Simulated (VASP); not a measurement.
# A VASP 6.6.1 single-point calculation on TlSnF3

INCAR

```
NSW = 0
ENCUT = 520
IBRION = -1
LASPH = .TRUE.
GGA = 91
LCHARG = .FALSE.
LREAL = .FALSE.
LWAVE = .FALSE.
NELM = 120
NBANDS = 32
PREC = Accurate
ISIF = 2
EDIFF = 1E-7
ISMEAR = -1
SIGMA = 0.02
```

KPOINTS

```
KPOINTS created by Atomic Simulation Environment
0
Gamma
6 6 6
0 0 0
```

POSCAR

```
Tl Sn F
 1.0000000000000000
     4.6280293924000002    0.0000000000000000    0.0000000000000000
     0.0000000000000000    4.6280293924000002    0.0000000000000000
     0.0000000000000000    0.0000000000000000    4.6280293924000002
 Tl  Sn  F
   1   1   3
Cartesian
  0.0000000000000000  0.0000000000000000  0.0000000000000000
  2.3140146961999997  2.3140146961999997  2.3140146961999997
  2.3140146961999997  2.3140146961999997  0.0000000000000000
  2.3140146961999997  0.0000000000000000  2.3140146961999997
  0.0000000000000000  2.3140146961999997  2.3140146961999997
```

The recommended PBE PAW datasets give the neutral cell 48 valence electrons.

Command

```
mpirun -np 1 vasp_std
```

Q: How does this run end, and what does it give?

A: It converged. Results: gap between bands v and c on the k mesh 0.36 eV; least direct gap on the k mesh 1.56 eV; pressure 2.8 GPa. Band v is the last that the valence electrons fill when counted band by band, and c is the next.

OSZICAR

```
N       E                     dE             d eps       ncg     rms          rms(c)
DAV:   1     0.497796431517E+03    0.49780E+03   -0.24161E+04  1360   0.181E+03
DAV:   2     0.370311360208E+02   -0.46077E+03   -0.42957E+03  1432   0.530E+02
DAV:   3    -0.228628010359E+02   -0.59894E+02   -0.58810E+02  1456   0.159E+02
DAV:   4    -0.248485052935E+02   -0.19857E+01   -0.19845E+01  1440   0.322E+01
DAV:   5    -0.249000231004E+02   -0.51518E-01   -0.51515E-01  1736   0.527E+00    0.100E+01
DAV:   6    -0.218108333113E+02    0.30892E+01   -0.10612E+01  1704   0.247E+01    0.375E+00
DAV:   7    -0.217446510209E+02    0.66182E-01   -0.68381E-01  1352   0.490E+00    0.193E+00
DAV:   8    -0.216901449172E+02    0.54506E-01   -0.13128E-01  1408   0.292E+00    0.338E-01
DAV:   9    -0.216904795100E+02   -0.33459E-03   -0.20089E-02  1672   0.898E-01    0.150E-01
DAV:  10    -0.216915007517E+02   -0.10212E-02   -0.18290E-03  1528   0.344E-01    0.651E-02
DAV:  11    -0.216915159291E+02   -0.15177E-04   -0.19692E-04  1648   0.989E-02    0.304E-02
DAV:  12    -0.216915302915E+02   -0.14362E-04   -0.88987E-05  1488   0.551E-02    0.909E-03
DAV:  13    -0.216915308597E+02   -0.56820E-06   -0.57043E-06  1736   0.197E-02    0.287E-03
DAV:  14    -0.216915305459E+02    0.31375E-06   -0.59156E-07  1288   0.519E-03    0.884E-04
DAV:  15    -0.216915305819E+02   -0.36020E-07   -0.47336E-08  1000   0.247E-03
   1 F= -.21691531E+02 E0= -.21691530E+02  d E =-.119615E-05
```

On sound settings PBE gives a gap of 0.36 eV on its mesh and a pressure of 3.1 GPa for the intended cell.

Cost: the VASP run behind this (5 atoms in its input) took 58 s on one MPI rank of Intel Xeon Platinum 8488C. The host was shared, so the time is rough.
